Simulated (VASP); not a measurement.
VASP runs on Te (atoms displaced from the space group 152 structure) share one base input (PBE GGA, plane waves, VASP's PBE PAW potentials (set 64)) and change the settings named in each case.

File POSCAR:
```
Te
1
    2.1980610000    -3.9243150000     0.0000000000
    2.1980610000     3.9243150000     0.0000000000
    0.0000000000     0.0000000000     5.9641020000
Te
3
Direct
  0.0000000000   0.2630000000   0.6666670000
  0.7370000000   0.7370000000   0.0000000000
  0.2763000000   0.0133000000   0.3333330000
```

**KPOINTS**
```
Automatic mesh
0
Gamma
5 5 4
0 0 0
```

INCAR:
```
! general
SYSTEM =Te
PREC   =Accurate
ENCUT  =400
LREAL  =.FALSE.
LASPH  =.TRUE.

! electronic loop
EDIFF  =1E-6
NELM   =100
ALGO   =Normal
LMAXMIX=4

! smearing
ISMEAR =0
SIGMA  =0.05

! functional
GGA    =PE

! ions
ISIF   =2

! output
LWAVE  =.FALSE.
LCHARG =.FALSE.
```

POTCAR, in this order: Te (PBE.64 set). Program: vasp_std.

```
change          irreducible k-points
--------------  --------------------
base run                          51
ISYM = -1                        100
ISYM = 0                          51
ISYM = 1                          51
SYMPREC = 1E-3                    51
```
 Unless said otherwise, spin-orbit coupling is left out, though it shifts the bands of the heavy elements here.

Left out are runs that ran out of time, are held back, or changed the cell or the kind of run, fixed moments of cells without a moment, rows past the twelfth, gaps on odd meshes, pressures of charged cells and columns that move by less than the noise.

The compound is Te in the trig structure. The cell was not relaxed at this level, it is distorted from the ideal structure.
